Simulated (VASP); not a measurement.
VASP runs on CuZn (CsCl type) share one base input (PBE GGA, plane waves, VASP's PBE PAW potentials (set 64)) and change the settings named in each case.

File KPOINTS:
```
Automatic mesh
0
Gamma
11 11 11
0 0 0
```

### POSCAR
```
CuZn
1
    2.9242930000     0.0000000000     0.0000000000
    0.0000000000     2.9565710000     0.0000000000
    0.0000000000     0.0000000000     2.9631800000
Zn Cu
1 1
Direct
  0.5000000000   0.5000000000   0.5000000000
  0.0231320000   0.0000000000   0.0000000000
```

### INCAR
```
# general
SYSTEM  = CuZn
PREC    = Accurate
ENCUT   = 400
LREAL   = .FALSE.
LASPH   = .TRUE.

# electronic loop
EDIFF   = 1E-6
NELM    = 100
ALGO    = Normal
LMAXMIX = 4

# smearing
ISMEAR  = 1
SIGMA   = 0.1

# functional
GGA     = PE

# ions
ISIF    = 2

# output
LWAVE   = .FALSE.
LCHARG  = .FALSE.
```

POTCAR, in this order: Zn Cu (PBE.64 set). Program: vasp_std.

```json
[
 {"change": "base run", "E(σ→0) (eV/atom)": "-2.5010", "pressure (GPa)": "1.96", "largest force (eV/Å)": "0.324", "−TS (eV)": "-0.0006", "plane waves": "480"},
 {"change": "ENCUT = 150", "E(σ→0) (eV/atom)": "14.4841", "pressure (GPa)": "-1374.47", "largest force (eV/Å)": "0.070", "−TS (eV)": "0.0000", "plane waves": "113"},
 {"change": "ENCUT = 200", "E(σ→0) (eV/atom)": "-1.3129", "pressure (GPa)": "-192.30", "largest force (eV/Å)": "0.187", "−TS (eV)": "-0.0010", "plane waves": "174"},
 {"change": "ENCUT = 250", "E(σ→0) (eV/atom)": "-2.4312", "pressure (GPa)": "-22.32", "largest force (eV/Å)": "0.330", "−TS (eV)": "-0.0006", "plane waves": "251"},
 {"change": "ENCUT = 500", "E(σ→0) (eV/atom)": "-2.5008", "pressure (GPa)": "2.61", "largest force (eV/Å)": "0.324", "−TS (eV)": "-0.0006", "plane waves": "665"},
 {"change": "ENCUT = 550", "E(σ→0) (eV/atom)": "-2.5010", "pressure (GPa)": "2.71", "largest force (eV/Å)": "0.324", "−TS (eV)": "-0.0006", "plane waves": "766"},
 {"change": "ENCUT = 600", "E(σ→0) (eV/atom)": "-2.5008", "pressure (GPa)": "2.67", "largest force (eV/Å)": "0.324", "−TS (eV)": "-0.0006", "plane waves": "875"},
 {"change": "ENCUT = 700", "E(σ→0) (eV/atom)": "-2.5007", "pressure (GPa)": "2.40", "largest force (eV/Å)": "0.325", "−TS (eV)": "-0.0006", "plane waves": "1092"}
]
```

Left out are runs that ran out of time, are held back, or changed the cell or the kind of run, fixed moments of cells without a moment, rows past the twelfth, gaps on odd meshes, pressures of charged cells and columns that move by less than the noise.

The compound is CuZn in the CsCl type structure. The cell was not relaxed at this level, it is distorted from the ideal structure. The electron count is odd and the run is not spin-polarised, which forces a metal.
